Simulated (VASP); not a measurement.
Input:

```
HfO2
1.0
    3.55034     0.00000     0.00000
    0.00000     5.02095     0.00000
    0.00000     0.00000    25.47666
Hf O
6 12
Direct
  0.00000   0.00000   0.33502
  0.50000   0.50000   0.38707
  0.00000   0.00000   0.47017
  0.50000   0.50000   0.52983
  0.00000   0.00000   0.61293
  0.50000   0.50000   0.66498
  0.50000   0.24007   0.32415
  0.00000   0.25335   0.39563
  0.00000   0.74665   0.39563
  0.50000   0.75993   0.32415
  0.50000   0.24818   0.46467
  0.00000   0.25182   0.53533
  0.00000   0.74818   0.53533
  0.50000   0.75182   0.46467
  0.50000   0.24665   0.60437
  0.00000   0.25993   0.67585
  0.00000   0.74007   0.67585
  0.50000   0.75335   0.60437
```

Calculation: PBEsol GGA, VASP's PBE PAW potentials (set 64) (plane waves; VASP). Run with PREC = Normal, LREAL = Auto, 450 eV cut-off, 6×4×1 Γ-centred mesh, Gaussian smearing of 0.050 eV, potentials Hf_pv O.

Predict the energy per atom (σ→0).

- energy per atom (σ→0) = -10.363 eV/atom

The absolute energy has meaning only against runs of the same code, potentials and settings.

The cell is a thin slab with vacuum, built from HfO2 (fluorite, the high-temperature cubic form, which is unstable at 0 K; the monoclinic form is the stable one): (110) face.
